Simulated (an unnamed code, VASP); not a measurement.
# Cross-check of SnS2 between VASP and the unnamed code, part 3 of 3

Wanted: the spread between two codes on one cell, functional and k mesh. The cell is taken from a series of runs on this material, whose earlier steps may have relaxed, scaled, displaced or heated it; both programs get it as it stands.

VASP 6.6.1 and the unnamed code.

So far: The structure; the unnamed code: zone-centre phonons, PBE, pair 1; VASP: zone-centre phonons, PBE, pair 1; Side by side; the unnamed code: zone-centre phonons, PBE, pair 2.

**6. VASP: zone-centre phonons, PBE, pair 2**

Level of this step: PBE; plane waves and PAW (Sn_d, S) (VASP).

The same cell, functional and mesh now go to VASP, with its own data sets.

INCAR reads:

```
SYSTEM = SnS2
PREC = Accurate
ENCUT = 500
EDIFF = 1E-08
NELM = 120
ISMEAR = 0
SIGMA = 0.01
LREAL = .FALSE.
ALGO = Normal
GGA = PE
NBANDS = 19
LORBIT = 11
LWAVE = .FALSE.
LCHARG = .FALSE.
ISIF = 2
IBRION = 8
LASPH = .TRUE.
GGA_COMPAT = .FALSE.
EFERMI = MIDGAP
NELMDL = -8
KPAR = 2
```

POSCAR reads:

```
SnS2
1.0
    3.5062430350      0.0000000000      0.0000000000
   -1.7531215175      3.1304077733      0.0000000000
    0.0000000000      0.0000000000     30.0000000000
Sn S
1 2
Direct
    0.3344202027      0.6688404055      0.3333333333
    0.6661232319      0.3322464639      0.3873835839
    0.6661232319      0.3322464639      0.2792830826
```

KPOINTS reads:

```
Automatic mesh
0
Gamma
9 9 1
0 0 0
```

The projector-augmented-wave data sets are Sn_d and S (PBE family, release 64).

Started as:

```
> mpirun -np 2 vasp_std
```

Numbers of over 12 decimals in the logs are rounded to 6 here.

The program printed:

```text
[... set-up lines as in an earlier step ...]
 entering main loop
       N       E                     dE             d eps       ncg     rms          rms(c)
DAV:   1     0.181077697030E+03    0.18108E+03   -0.10534E+04  1150   0.101E+03
DAV:   2     0.974960097009E+01   -0.17133E+03   -0.16718E+03  1298   0.223E+02
DAV:   3    -0.122415023392E+02   -0.21991E+02   -0.21911E+02  1188   0.920E+01
DAV:   4    -0.129506658310E+02   -0.70916E+00   -0.70812E+00  1455   0.198E+01
[...]
DAV:  27    -0.123259324995E+02   -0.40847E-07    0.60779E-11   946   0.590E-05    0.172E-05
DAV:  28    -0.123259325198E+02   -0.20335E-07    0.10144E-10   982   0.430E-05    0.116E-05
DAV:  29    -0.123259325261E+02   -0.62896E-08    0.23154E-10   894   0.245E-05
   1 F= -.12325933E+02 E0= -.12325933E+02  d E =0.000000E+00
 Linear response reoptimize wavefunctions to high precision
DAV:   1    -0.123259325284E+02   -0.22778E-08    0.26937E-10  1019   0.164E-05
DAV:   2    -0.123259325284E+02   -0.30923E-10    0.26612E-10   756   0.758E-06
 Linear response DOF=           6
 Linear response progress:
[...]
RMM:  10    -0.100973098477E+00   -0.16257E-06   -0.24970E-07  2008   0.135E-04    0.160E-05
RMM:  11    -0.100973141712E+00   -0.43235E-07   -0.34106E-08  2162   0.622E-05    0.102E-05
RMM:  12    -0.100973147307E+00   -0.55947E-08    0.65703E-08  1996   0.420E-05    0.409E-06
 first order change of Fermi-energy  -0.10603E+00
 force on displaced ion       2 direction 2 :  -0.000  -0.546   0.203
 Linear response progress:
  Degree of freedom:   6/  6
       N       E                     dE             d eps       ncg     rms          rms(c)
RMM:   1    -0.146562099210E+00   -0.14656E+00    0.26113E-03  2139   0.195E+00
RMM:   2    -0.143332158321E+00    0.32299E-02   -0.53670E-03  1825   0.409E-01    0.194E-01
RMM:   3    -0.143112823552E+00    0.21933E-03   -0.55243E-04  1904   0.133E-01    0.859E-02
RMM:   4    -0.143074901142E+00    0.37922E-04   -0.13234E-04  1917   0.620E-02    0.437E-02
[...]
RMM:  18    -0.143115394385E+00    0.48026E-09   -0.10423E-07  1873   0.426E-05    0.180E-06
RMM:  19    -0.143115407622E+00   -0.13237E-07    0.14411E-08  1951   0.334E-05    0.143E-06
RMM:  20    -0.143115405408E+00    0.22146E-08   -0.13503E-08  1777   0.297E-05    0.541E-07
 first order change of Fermi-energy   0.16060E+00
 force on displaced ion       2 direction 3 :  -0.000   0.193 -11.960
 Linear response finished
```

From OUTCAR (step 6):

```text
  Total        1.9875392      0.4219401     -0.0608080      0.0000000      0.0000000      0.0000000
  in kB        9.6707933      2.0530390     -0.2958742      0.0000000      0.0000000      0.0000000
  external PRESSURE =       3.8093194 kB  Pullay stress =       0.0000000 kB

 POSITION                                       TOTAL-FORCE (eV/Angst)
 -----------------------------------------------------------------------------------
     -0.00000      2.09374     10.00000         0.000000     -0.000738      0.000000
      1.75312      1.04007     11.62151        -0.000000      0.000369     -0.010862
      1.75312      1.04007      8.37849        -0.000000      0.000369      0.010862
 -----------------------------------------------------------------------------------
    total drift:                                0.000000     -0.000490      0.000035

[... 2 further parts left out ...]
```

**7. Differences**

Both answers:

```csv
quantity,unnamed code,VASP,difference
"optical mode 1 (imaginary, printed as negative) (cm⁻¹)",-115.0,-117.2,+2.2
"optical mode 2 (imaginary, printed as negative) (cm⁻¹)",-101.8,-104.8,+3.0
optical mode 3 (cm⁻¹),189.0,188.0,+0.51 %
optical mode 4 (cm⁻¹),195.4,194.3,+0.58 %
optical mode 5 (cm⁻¹),346.8,346.7,+0.04 %
optical mode 6 (cm⁻¹),353.7,353.3,+0.10 %
```

Modes are paired by rising frequency, not by their patterns, so a pair may set unlike modes beside each other; they are those without the splitting of longitudinal modes. Where the cell holds vacuum, a pressure given here is an average over it and none of the material.

**8. VASP: zone-centre phonons, PBE, pair 3**

Second derivatives magnify differences that forces hide, and they need a tight electronic threshold.

INCAR is that of step 6.

POSCAR reads:

```
SnS2
1.0
    3.6146835412      0.0000000000      0.0000000000
   -1.8073417706      3.0364955402      0.0000000000
    0.0000000000      0.0000000000     30.0000000000
Sn S
1 2
Direct
    0.3321308729      0.6642617458      0.3333333333
    0.6672678969      0.3345357938      0.3873833570
    0.6672678969      0.3345357938      0.2792833096
```

KPOINTS is that of step 6.

Started as:

```
> mpirun -np 2 vasp_std
```

The program printed:

```text
[... set-up lines as in an earlier step ...]
 entering main loop
       N       E                     dE             d eps       ncg     rms          rms(c)
DAV:   1     0.183301270324E+03    0.18330E+03   -0.10520E+04  1142   0.101E+03
DAV:   2     0.108657828496E+02   -0.17244E+03   -0.16846E+03  1299   0.223E+02
DAV:   3    -0.121392710576E+02   -0.23005E+02   -0.22911E+02  1142   0.934E+01
DAV:   4    -0.129493583792E+02   -0.81009E+00   -0.80885E+00  1383   0.209E+01
[...]
DAV:  27    -0.123264363006E+02   -0.44512E-07    0.48372E-11   946   0.613E-05    0.177E-05
DAV:  28    -0.123264363200E+02   -0.19324E-07    0.13129E-10   950   0.420E-05    0.103E-05
DAV:  29    -0.123264363269E+02   -0.69808E-08    0.22938E-10   902   0.254E-05
   1 F= -.12326436E+02 E0= -.12326436E+02  d E =0.000000E+00
 Linear response reoptimize wavefunctions to high precision
DAV:   1    -0.123264363293E+02   -0.23683E-08    0.25955E-10   987   0.171E-05
DAV:   2    -0.123264363294E+02   -0.63665E-10    0.26142E-10   753   0.766E-06
 Linear response DOF=           6
 Linear response progress:
[...]
RMM:  12    -0.100359645438E+00   -0.41077E-08    0.11473E-07  1987   0.239E-05    0.422E-06
RMM:  13    -0.100359663431E+00   -0.17993E-07    0.46695E-08  2128   0.137E-05    0.145E-06
RMM:  14    -0.100359669261E+00   -0.58298E-08    0.76744E-10  1852   0.140E-05    0.959E-07
 first order change of Fermi-energy   0.74782E-01
 force on displaced ion       2 direction 2 :  -0.000  -0.813  -0.196
 Linear response progress:
  Degree of freedom:   6/  6
       N       E                     dE             d eps       ncg     rms          rms(c)
RMM:   1    -0.146565583649E+00   -0.14657E+00    0.25686E-03  2138   0.195E+00
RMM:   2    -0.143331519466E+00    0.32341E-02   -0.53937E-03  1822   0.410E-01    0.194E-01
RMM:   3    -0.143112435614E+00    0.21908E-03   -0.55471E-04  1902   0.134E-01    0.861E-02
RMM:   4    -0.143074323341E+00    0.38112E-04   -0.13214E-04  1920   0.623E-02    0.436E-02
[...]
RMM:  15    -0.143115009318E+00   -0.58101E-07   -0.45435E-08  1942   0.710E-05    0.769E-06
RMM:  16    -0.143115063045E+00   -0.53726E-07   -0.63950E-08  1904   0.610E-05    0.526E-06
RMM:  17    -0.143115063514E+00   -0.46974E-09   -0.73453E-09  1924   0.340E-05    0.262E-06
 first order change of Fermi-energy   0.24200E+00
 force on displaced ion       2 direction 3 :   0.000  -0.207 -11.964
 Linear response finished
```

From OUTCAR (step 8):

```text
  Total        0.4692464      1.9365544     -0.0608821      0.0000000      0.0000000      0.0000000
  in kB        2.2832180      9.4227162     -0.2962349      0.0000000      0.0000000      0.0000000
  external PRESSURE =       3.8032331 kB  Pullay stress =       0.0000000 kB

 POSITION                                       TOTAL-FORCE (eV/Angst)
 -----------------------------------------------------------------------------------
      0.00000      2.01703     10.00000         0.000000      0.000365      0.000000
      1.80734      1.01582     11.62150        -0.000000     -0.000183     -0.010892
      1.80734      1.01582      8.37850        -0.000000     -0.000183      0.010892
 -----------------------------------------------------------------------------------
    total drift:                                0.000000     -0.000550      0.000056

[... 1 part as in an earlier step ...]

[... 1 further part left out ...]
```

**9. The unnamed code: zone-centre phonons, PBE, pair 3**

The same cell, functional and mesh now go to the unnamed code, which takes its cutoff from its data sets.

The cell is taken from a series of runs on this material, whose earlier steps may have relaxed, scaled, displaced or heated it; both programs get it as it stands.

input.yaml reads:

```yaml
crystal:
  lattice:
    - [3.6146835412, 0.0, 0.0]
    - [-1.8073417706, 3.0364955402, 0.0]
    - [0.0, 0.0, 30.0]
  atoms:
    - { symbol: Sn, position: [0.3321308729, 0.6642617458, 0.3333333333] }
    - { symbol: S, position: [0.6672678969, 0.3345357938, 0.387383357] }
    - { symbol: S, position: [0.6672678969, 0.3345357938, 0.2792833096] }
  periodic: [true, true, false]
kpoints:
  mp_grid: { grid: [9, 9, 1] }
hamiltonian:
  xc: pbe
  pseudopotentials: { kind: paw, paw: { folder: soft_1 } }
scf:
  occupations: { method: fixed }
output:
  eigenvalues: true
phonons:
  method: dfpt
```

Started as:

```
> dft run input.yaml --threads 4 --pin off --max-ram 16384MiB --backend cpu --events-out ev --progress --plain --runs-dir out
```

The program printed:

```text
[...]
Crystal: 3 atoms, lattice volume = 329.279 Å³
Basis set: ecut = 420 eV, 6361 PW (Γ), exchange–correlation on 60×60×432 points (8 copies of the dense FFT grid, shifted against one another)
Bands: 17, of which v1, the nominal top of the filled ones, is band 13 counted from 1 (12 counted from 0)
Symmetry: 4 space group operations
k-points: 25 of 81 (irreducible under 2 space group operations, time reversal used)
[...]
k-point 2: bands = [... 9 lower, -8.4159, -7.9380, -7.3485, -6.7104, -4.4280, -2.5272, -0.6646, -0.5727]
  k-point 24: bands = [... 9 lower, -9.7054, -9.6890, -7.7265, -6.8713, -4.4787, -2.7289, -0.5116, 0.1786]
  ° read free of the cell's end (the report's vacuum.weakly_bound_levels)
[...]
ASR residual: 6.217e-5 → 0.000e0 eV/Å²; symmetrization residual: 8.254e-6 eV/Å²
  ASR residual per site (eV/Å²): 6.22e-5 5.29e-6 5.29e-6
  Γ frequencies (cm⁻¹): -115.28 -101.58 0.00 0.00 0.00 188.87 195.51 346.81 353.70
[...]
[key lines of the parts left out:]
SCF converged after 11 iterations
Free energy (F): -7828.670918 eV
Fermi energy:    -6.223525 eV
```

Run time: 36 s. Hardware: 4 threads of Arm Neoverse V1, shared host; peak memory 1.1 GiB.

**10. Differences**

Compared:

```csv
quantity,unnamed code,VASP,difference
"optical mode 1 (imaginary, printed as negative) (cm⁻¹)",-115.3,-117.4,+2.1
"optical mode 2 (imaginary, printed as negative) (cm⁻¹)",-101.6,-104.1,+2.5
optical mode 3 (cm⁻¹),188.9,188.1,+0.42 %
optical mode 4 (cm⁻¹),195.5,194.5,+0.51 %
optical mode 5 (cm⁻¹),346.8,346.7,+0.03 %
optical mode 6 (cm⁻¹),353.7,353.4,+0.08 %
```

Modes are paired by rising frequency, not by their patterns, so a pair may set unlike modes beside each other; they are those without the splitting of longitudinal modes. Where the cell holds vacuum, a pressure given here is an average over it and none of the material.

**11. Summary of results**

```yaml
r_m_s_difference_of_the_optical_zone_centre_modes_each_program_s_sorted_by_frequency_zone_centre_phonons_pbe_pair_1: 1.8 cm⁻¹
r_m_s_difference_of_the_optical_zone_centre_modes_each_program_s_sorted_by_frequency_zone_centre_phonons_pbe_pair_2: 1.6 cm⁻¹
difference_in_optical_mode_4_zone_centre_phonons_pbe_pair_2: +0.6 %
r_m_s_difference_of_the_optical_zone_centre_modes_each_program_s_sorted_by_frequency_zone_centre_phonons_pbe_pair_3: 1.4 cm⁻¹
difference_in_optical_mode_4_zone_centre_phonons_pbe_pair_3: +0.5 %
```

What this shows: The r.m.s. difference of the optical zone-centre modes, each program's sorted by frequency is 1.8 cm⁻¹ (zone-centre phonons, PBE, pair 1). Among the rows given in per cent, the largest difference of the zone-centre phonons, PBE, pair 2 pair is in optical mode 4, +0.6 %. Among the rows given in per cent, the largest difference of the zone-centre phonons, PBE, pair 3 pair is in optical mode 4, +0.5 %. Such differences can come from data sets, numerical settings and the points named under the comparisons, not from the functional's error against experiment.

[Lines on the potential files, build, host, timing and source positions are cut from VASP's logs without a mark.]

[Logs are printed without paths, hosts, clocks, repeated set-up lines and the standing remarks that a program may print on its own settings, such as how far it seeks lower states.]

[Hosts, paths, dates, database ids (printed as entryN), source tags and the programs' standing remarks are cut or masked in the printed files.]

[VASP runs that did not converge can be left out without a line of their own.]
